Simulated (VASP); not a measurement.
Method: PBE GGA, VASP's PBE PAW potentials (set 64) (plane waves; VASP).

Gaps are without spin-orbit coupling.

Task: Order these relaxed crystals by band gap, smallest first: SnS2, P-3m1 (164); ZrS2, P-3m1 (164); SiO2, P3_221 (154); TlBr, Pm-3m (221).

Result: ZrS2, P-3m1 (164) (1.10 eV), SnS2, P-3m1 (164) (1.53 eV), TlBr, Pm-3m (221) (1.99 eV), SiO2, P3_221 (154) (5.69 eV)
